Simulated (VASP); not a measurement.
Computed with r2SCAN meta-GGA, VASP's PBE PAW potentials (set 64) (plane waves; VASP).

Gaps are without spin-orbit coupling.

The volume per atom is 8.20 Å³/atom, the band gap (over mesh and band path) is 5.56 eV and the smallest direct gap (over mesh and band path) is 6.62 eV. The Hill bulk modulus comes out as 279 GPa and the Hill shear modulus comes out as 2440 kbar.

Task: Which relaxed crystal gives these values?
A. MgZn3S4, Pm (6)
B. ZrO2, Fm-3m (225)
C. AlN, Fm-3m (225)
D. PbBrF, P4/nmm (129)

Result: C, AlN, Fm-3m (225)
